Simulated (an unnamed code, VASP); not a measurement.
# ReOs (Re-Os-Os-Re stack, (111) layers) in two plane-wave programs, part 2 of 3

One calculation is typed for both programs; each brings its own data sets. How far apart do they land? The cell is taken from a series of runs on this material, whose earlier steps may have relaxed, scaled, displaced or heated it; both programs get it as it stands.

VASP 6.6.1 and the unnamed code.

So far: Set-up; the unnamed code: zone-centre phonons, PBEsol.

## Step 3: VASP: zone-centre phonons, PBEsol

Level of this step: PBEsol; plane waves and PAW (Re, Os) (VASP).

The same cell, functional, mesh and smearing now go to VASP, with its own data sets.

Lines of VASP's logs that name or quote its potential files are left out.

INCAR

```
SYSTEM = ReOs
PREC = Accurate
ENCUT = 600
EDIFF = 1E-08
NELM = 120
ISMEAR = 1
SIGMA = 0.2
LREAL = .FALSE.
ALGO = Normal
GGA = PS
NBANDS = 21
LASPH = .TRUE.
LORBIT = 11
LWAVE = .FALSE.
LCHARG = .FALSE.
ISIF = 2
IBRION = 8
GGA_COMPAT = .FALSE.
NELMDL = -8
KPAR = 2
```

POSCAR

```
ReOs
1.0
    2.6965097024      0.0000000000      0.0000000000
   -1.3482548512      2.3352459038      0.0000000000
    0.0000000000      0.0000000000     37.0736010072
Re Os
2 2
Direct
    0.0000000000      0.0000000000      0.1498066046
    0.0000000000      0.0000000000      0.3259173477
    0.3333333333      0.6666666667      0.2060127386
    0.6666666667      0.3333333333      0.2697112137
```

KPOINTS

```
Automatic mesh
0
Gamma
8 8 1
0 0 0
```

The projector-augmented-wave data sets are Re and Os (PBE family, release 64).

Run with:

```sh
> mpirun -np 2 vasp_std
```

Output:

```text
[banner, memory and clock lines left out]
running    2 mpi-ranks, on    1 nodes
 distrk:  each k-point on    1 cores,    2 groups
 distr:  one band on    1 cores,    1 groups

 POSCAR found type information on POSCAR ReOs
 POSCAR found :  2 types and       4 ions
|                                                                             |
|               ----> ADVICE to this user running VASP <----                  |
|                                                                             |
|     You enforced a specific xc type in the INCAR file but a different       |
|     [... a line on the potential file left out ...]
|     I HOPE YOU KNOW WHAT YOU ARE DOING!                                     |
|                                                                             |

 LDA part: xc-table for (Slater+PW92), standard interpolation
 POSCAR, INCAR and KPOINTS ok, starting setup
 FFT: planning ... GRIDC
 FFT: planning ... GRID_SOFT
 FFT: planning ... GRID
 WAVECAR not read
 entering main loop
       N       E                     dE             d eps       ncg     rms          rms(c)
DAV:   1     0.193273923911E+03    0.19327E+03   -0.12012E+04   719   0.129E+03
DAV:   2    -0.236357609137E+02   -0.21691E+03   -0.20396E+03   774   0.426E+02
DAV:   3    -0.489619850474E+02   -0.25326E+02   -0.23006E+02   816   0.155E+02
DAV:   4    -0.514846349727E+02   -0.25226E+01   -0.20494E+01   792   0.324E+01
DAV:   5    -0.517755907905E+02   -0.29096E+00   -0.25000E+00   824   0.107E+01
DAV:   6    -0.518367477546E+02   -0.61157E-01   -0.53665E-01   768   0.255E+00
DAV:   7    -0.518546736131E+02   -0.17926E-01   -0.17474E-01   824   0.109E+00
DAV:   8    -0.518606090200E+02   -0.59354E-02   -0.58488E-02   752   0.387E-01    0.481E+01
DAV:   9    -0.495374962734E+02    0.23231E+01   -0.44359E+00   784   0.173E+01    0.213E+01
DAV:  10    -0.526140568859E+02   -0.30766E+01   -0.22589E+01   840   0.890E+01    0.139E+01
DAV:  11    -0.486112779679E+02    0.40028E+01   -0.14029E+01   840   0.616E+01    0.182E+00
DAV:  12    -0.486456572868E+02   -0.34379E-01   -0.97156E-01   760   0.780E+00    0.902E-01
DAV:  13    -0.486421761635E+02    0.34811E-02   -0.42856E-02   763   0.266E+00    0.794E-01
DAV:  14    -0.486418769942E+02    0.29917E-03   -0.72852E-03   792   0.568E-01    0.393E-01
[...]
DAV:  29    -0.486408014910E+02   -0.72722E-07   -0.10896E-08   376   0.150E-03    0.876E-05
DAV:  30    -0.486408015589E+02   -0.67960E-07   -0.86450E-09   360   0.136E-03    0.349E-04
DAV:  31    -0.486408016929E+02   -0.13397E-06   -0.10567E-08   366   0.115E-03    0.105E-04
DAV:  32    -0.486408017332E+02   -0.40290E-07   -0.89405E-09   348   0.181E-03    0.137E-04
DAV:  33    -0.486408017538E+02   -0.20653E-07   -0.84117E-09   320   0.954E-04    0.622E-05
DAV:  34    -0.486408017647E+02   -0.10867E-07   -0.77751E-09   330   0.125E-03    0.819E-05
DAV:  35    -0.486408017795E+02   -0.14800E-07   -0.76341E-09   330   0.561E-04    0.255E-05
DAV:  36    -0.486408017815E+02   -0.19634E-08   -0.72928E-09   330   0.748E-04
   1 F= -.48640802E+02 E0= -.48640949E+02  d E =0.440738E-03
 Linear response reoptimize wavefunctions to high precision
DAV:   1    -0.486408017840E+02   -0.25657E-08   -0.79967E-09   402   0.449E-04
DAV:   2    -0.486408017842E+02   -0.14552E-09   -0.69799E-09   328   0.459E-04
DAV:   3    -0.486408017841E+02    0.54570E-10   -0.69461E-09   330   0.296E-04
 Linear response DOF=           4
 Linear response progress:
  Degree of freedom:   1/  4
       N       E                     dE             d eps       ncg     rms          rms(c)
[...]
RMM:   4    -0.139985903752E+00    0.93534E-03   -0.13967E-03  3378   0.280E-01    0.208E-02
RMM:   5    -0.140023096072E+00   -0.37192E-04   -0.12448E-04  3428   0.640E-02    0.187E-02
RMM:   6    -0.140018762305E+00    0.43338E-05   -0.26608E-05  3272   0.340E-02    0.140E-02
RMM:   7    -0.140002070532E+00    0.16692E-04   -0.11062E-05  3299   0.261E-02    0.695E-03
RMM:   8    -0.139996261371E+00    0.58092E-05   -0.35928E-06  2960   0.224E-02    0.607E-03
RMM:   9    -0.139992286004E+00    0.39754E-05   -0.28280E-06  3174   0.120E-02    0.904E-04
RMM:  10    -0.139992145695E+00    0.14031E-06   -0.27170E-06  3864   0.401E-03    0.452E-04
RMM:  11    -0.139991558032E+00    0.58766E-06   -0.24830E-07  3669   0.179E-03    0.369E-04
RMM:  12    -0.139991112368E+00    0.44566E-06   -0.36615E-08  3615   0.108E-03    0.109E-04
RMM:  13    -0.139991003154E+00    0.10921E-06   -0.26495E-07  3844   0.830E-04    0.314E-05
RMM:  14    -0.139990953941E+00    0.49213E-07    0.67850E-08  3941   0.746E-04    0.141E-05
RMM:  15    -0.139990933079E+00    0.20862E-07   -0.99917E-08  3955   0.741E-04    0.780E-06
RMM:  16    -0.139990932137E+00    0.94169E-09   -0.19675E-07  3979   0.762E-04    0.559E-06
RMM:  17    -0.139990928491E+00    0.36461E-08   -0.23066E-07  3883   0.758E-04    0.251E-06
RMM:  18    -0.139990928168E+00    0.32295E-09   -0.37795E-07  4040   0.758E-04    0.213E-06
RMM:  19    -0.139990929338E+00   -0.11698E-08   -0.37091E-07  3909   0.751E-04    0.168E-06
RMM:  20    -0.139990929259E+00    0.79091E-10   -0.27356E-07  3896   0.738E-04    0.212E-06
RMM:  21    -0.139990929866E+00   -0.60683E-09   -0.41244E-07  3633   0.731E-04    0.173E-06
[...]
RMM:   4    -0.228966016015E+00   -0.30709E-02   -0.55839E-03  1005   0.984E-01    0.484E-01
RMM:   5    -0.227530583867E+00    0.14354E-02   -0.37209E-05   951   0.488E-01    0.200E-01
RMM:   6    -0.226654383887E+00    0.87620E-03   -0.11035E-03   868   0.465E-01    0.160E-01
RMM:   7    -0.225914712072E+00    0.73967E-03   -0.33887E-04   799   0.256E-01    0.513E-02
RMM:   8    -0.225748601821E+00    0.16611E-03   -0.28836E-04   954   0.113E-01    0.214E-02
RMM:   9    -0.225687013992E+00    0.61588E-04   -0.62744E-05   990   0.520E-02    0.149E-02
RMM:  10    -0.225690024356E+00   -0.30104E-05   -0.34005E-05  1122   0.230E-02    0.394E-03
RMM:  11    -0.225685913798E+00    0.41106E-05   -0.28666E-06  1006   0.104E-02    0.164E-03
RMM:  12    -0.225687343363E+00   -0.14296E-05   -0.40395E-07  1054   0.507E-03    0.138E-03
RMM:  13    -0.225686716900E+00    0.62646E-06    0.64951E-07   914   0.417E-03    0.397E-04
RMM:  14    -0.225687243642E+00   -0.52674E-06    0.33869E-07   994   0.193E-03    0.299E-04
[...]
RMM:  23    -0.225686544721E+00    0.15912E-07    0.33270E-07  1056   0.876E-04    0.612E-06
RMM:  24    -0.225686537907E+00    0.68142E-08    0.73840E-07  1182   0.846E-04    0.622E-06
RMM:  25    -0.225686538347E+00   -0.43969E-09    0.12827E-06  1137   0.773E-04    0.437E-06
RMM:  26    -0.225686537692E+00    0.65454E-09    0.45108E-07  1067   0.815E-04    0.556E-06
RMM:  27    -0.225686536888E+00    0.80408E-09    0.13834E-06  1075   0.824E-04    0.461E-06
RMM:  28    -0.225686537487E+00   -0.59884E-09    0.21752E-06  1126   0.766E-04    0.420E-06
RMM:  29    -0.225686538932E+00   -0.14446E-08    0.15453E-06  1098   0.780E-04    0.367E-06
RMM:  30    -0.225686538637E+00    0.29485E-09    0.20816E-06  1113   0.764E-04    0.398E-06
 first order change of Fermi-energy   0.16048E+00
 force on displaced ion       1 direction 3 :   0.000   0.000 -16.012
 Linear response progress:
  Degree of freedom:   3/  4
       N       E                     dE             d eps       ncg     rms          rms(c)
RMM:   1    -0.186403568419E+00   -0.18640E+00   -0.69081E-02  2159   0.647E+00
RMM:   2    -0.188599328343E+00   -0.21958E-02   -0.67304E-03  2286   0.127E+00    0.141E-01
RMM:   3    -0.187935504874E+00    0.66382E-03   -0.19375E-03  2917   0.304E-01    0.864E-02
RMM:   4    -0.187203289964E+00    0.73221E-03   -0.12435E-03  2910   0.204E-01    0.155E-02
RMM:   5    -0.187249935607E+00   -0.46646E-04   -0.14908E-04  3273   0.534E-02    0.862E-03
RMM:   6    -0.187257734714E+00   -0.77991E-05   -0.17425E-05  2611   0.310E-02    0.147E-02
RMM:   7    -0.187247344601E+00    0.10390E-04   -0.44492E-06  2444   0.257E-02    0.465E-03
RMM:   8    -0.187245878847E+00    0.14658E-05   -0.33125E-06  2618   0.147E-02    0.335E-03
RMM:   9    -0.187244068374E+00    0.18105E-05   -0.20301E-06  2985   0.751E-03    0.735E-04
RMM:  10    -0.187242839888E+00    0.12285E-05   -0.75408E-07  3401   0.298E-03    0.431E-04
RMM:  11    -0.187241194835E+00    0.16451E-05   -0.32423E-08  2965   0.166E-03    0.269E-04
RMM:  12    -0.187240175007E+00    0.10198E-05   -0.32769E-08  3452   0.107E-03    0.868E-05
RMM:  13    -0.187240073167E+00    0.10184E-06   -0.85947E-08  3452   0.111E-03    0.645E-05
RMM:  14    -0.187240025075E+00    0.48092E-07    0.13817E-08  3464   0.109E-03    0.221E-05
RMM:  15    -0.187239996140E+00    0.28935E-07   -0.34618E-08  3768   0.109E-03    0.112E-05
RMM:  16    -0.187239993916E+00    0.22242E-08   -0.48855E-07  3713   0.110E-03    0.757E-06
RMM:  17    -0.187239991754E+00    0.21615E-08    0.14682E-07  3583   0.111E-03    0.479E-06
RMM:  18    -0.187239991321E+00    0.43319E-09   -0.25890E-07  3668   0.111E-03    0.240E-06
RMM:  19    -0.187239991544E+00   -0.22272E-09    0.27582E-07  3849   0.111E-03    0.187E-06
RMM:  20    -0.187239991500E+00    0.43648E-10   -0.18391E-07  3705   0.112E-03    0.162E-06
RMM:  21    -0.187239992202E+00   -0.70183E-09    0.18487E-07  3703   0.112E-03    0.185E-06
RMM:  22    -0.187239991748E+00    0.45370E-09   -0.15077E-07  3597   0.112E-03    0.167E-06
 first order change of Fermi-energy  -0.48759E-03
 force on displaced ion       3 direction 1 :  -5.898  -0.002   0.001
 Linear response progress:
  Degree of freedom:   4/  4
       N       E                     dE             d eps       ncg     rms          rms(c)
RMM:   1    -0.276050227647E+00   -0.27605E+00    0.20980E-02   556   0.182E+01
RMM:   2    -0.293647657740E+00   -0.17597E-01   -0.25334E-02   790   0.216E+00    0.394E-01
RMM:   3    -0.294535633754E+00   -0.88798E-03   -0.32944E-03   688   0.732E-01    0.424E-01
RMM:   4    -0.293782770517E+00    0.75286E-03   -0.94378E-04   660   0.394E-01    0.286E-01
RMM:   5    -0.301762123080E+00   -0.79794E-02   -0.59707E-03   990   0.745E-01    0.418E-01
RMM:   6    -0.294257514027E+00    0.75046E-02   -0.28445E-03   854   0.734E-01    0.134E-01
RMM:   7    -0.293956368943E+00    0.30115E-03   -0.48528E-04   694   0.255E-01    0.386E-02
RMM:   8    -0.293902495852E+00    0.53873E-04   -0.24450E-04   755   0.129E-01    0.163E-02
RMM:   9    -0.293896953613E+00    0.55422E-05   -0.11347E-04   952   0.486E-02    0.654E-03
RMM:  10    -0.293898046523E+00   -0.10929E-05   -0.16264E-05   874   0.195E-02    0.663E-03
RMM:  11    -0.293895666458E+00    0.23801E-05   -0.15439E-06   781   0.104E-02    0.566E-03
RMM:  12    -0.293886434944E+00    0.92315E-05   -0.13606E-06   999   0.502E-03    0.278E-03
RMM:  13    -0.293882914392E+00    0.35206E-05   -0.38476E-09   792   0.350E-03    0.469E-04
RMM:  14    -0.293882605731E+00    0.30866E-06    0.21331E-07   963   0.157E-03    0.332E-04
[...]
RMM:  18    -0.293882106293E+00    0.18676E-06   -0.51913E-07   931   0.124E-03    0.101E-04
RMM:  19    -0.293882245602E+00   -0.13931E-06   -0.43173E-07   914   0.116E-03    0.732E-05
RMM:  20    -0.293882260721E+00   -0.15119E-07   -0.58434E-08  1039   0.112E-03    0.447E-05
RMM:  21    -0.293882255273E+00    0.54478E-08   -0.11932E-07  1027   0.111E-03    0.239E-05
RMM:  22    -0.293882246269E+00    0.90042E-08   -0.82012E-07  1009   0.110E-03    0.853E-06
RMM:  23    -0.293882230216E+00    0.16053E-07    0.22943E-07   948   0.110E-03    0.737E-06
RMM:  24    -0.293882226989E+00    0.32264E-08   -0.69674E-07  1082   0.110E-03    0.105E-05
RMM:  25    -0.293882228348E+00   -0.13586E-08   -0.77580E-08  1061   0.110E-03    0.619E-06
 first order change of Fermi-energy  -0.34276E+00
 force on displaced ion       3 direction 3 :   0.000   0.000 -17.585
 Linear response finished
```

[end of part 2 of 3]

[Lines on the potential files, build, host, timing and source positions are cut from VASP's logs without a mark.]

[Logs are printed without paths, hosts, clocks, repeated set-up lines and the standing remarks that a program may print on its own settings, such as how far it seeks lower states.]

[Hosts, paths, dates, database ids (printed as entryN), source tags and the programs' standing remarks are cut or masked in the printed files.]

[VASP runs that did not converge can be left out without a line of their own.]
